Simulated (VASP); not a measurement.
Consider the following.

```
CELL_PARAMETERS angstrom
      0.00000     1.91844     1.91844
      1.91844     0.00000     1.91844
      1.91844     1.91844     0.00000
ATOMIC_POSITIONS crystal
  Pd 0.00000 0.00000 0.00000
```

Method: LDA (Ceperley-Alder, Perdew-Zunger), VASP's LDA PAW potentials (set 64) (plane waves; VASP). Run with 480 eV cut-off, 20×20×20 Γ-centred mesh, first-order Methfessel-Paxton smearing of 0.10 eV, potentials Pd.

Each row applies one change to this cell, which was relaxed at other settings and keeps the small stress of the first row; at a fixed cut-off the stress holds a Pulay part, so it need not integrate to ΔE exactly. Stress is in GPa, positive when the cell is compressed.

```csv
change,ΔE (meV/atom),σxx,σyy,σzz,"largest shear component, with its sign (GPa)",largest force (eV/Å)
none,0.0,0.55,0.55,0.55,0.00,0.000
isotropic strain of +0.5 %,1.5,-2.76,-2.76,-2.76,0.00,0.000
isotropic strain of -0.5 %,3.1,4.15,4.15,4.15,0.00,0.000
isotropic strain of +1.0 %,7.3,-5.79,-5.79,-5.79,0.00,0.000
isotropic strain of -1.0 %,11.0,8.08,8.08,8.08,0.00,0.000
isotropic strain of +1.5 %,17.1,-8.56,-8.56,-8.56,0.00,0.000
isotropic strain of -1.5 %,24.1,12.34,12.34,12.34,0.00,0.000
isotropic strain of +2.0 %,30.5,-11.09,-11.09,-11.09,0.00,0.000
isotropic strain of -2.0 %,42.8,16.97,16.97,16.97,0.00,0.000
isotropic strain of +2.5 %,(withheld),(withheld),(withheld),(withheld),(withheld),(withheld)
isotropic strain of -2.5 %,67.4,21.99,21.99,21.99,0.00,0.000
isotropic strain of +3.0 %,(withheld),(withheld),(withheld),(withheld),(withheld),(withheld)
isotropic strain of -3.0 %,98.3,27.42,27.42,27.42,0.00,0.000
```

Task: Some entries are withheld; supply them.

Result: 
- isotropic strain of +3.0 %, ΔE (meV/atom): 67.8
- isotropic strain of +3.0 %, σxx: -15.49
- isotropic strain of +3.0 %, σyy: -15.49
- isotropic strain of +3.0 %, σzz: -15.49
- isotropic strain of +3.0 %, largest shear component, with its sign (GPa): 0.00
- isotropic strain of +3.0 %, largest force (eV/Å): 0.000
- isotropic strain of +2.5 %, ΔE (meV/atom): 47.5
- isotropic strain of +2.5 %, σxx: -13.40
- isotropic strain of +2.5 %, σyy: -13.40
- isotropic strain of +2.5 %, σzz: -13.40
- isotropic strain of +2.5 %, largest shear component, with its sign (GPa): 0.00
- isotropic strain of +2.5 %, largest force (eV/Å): 0.000

Failed runs are left out, and for metals the shear rows, which the mesh's noise covers.

The compound is Pd in the fcc structure.
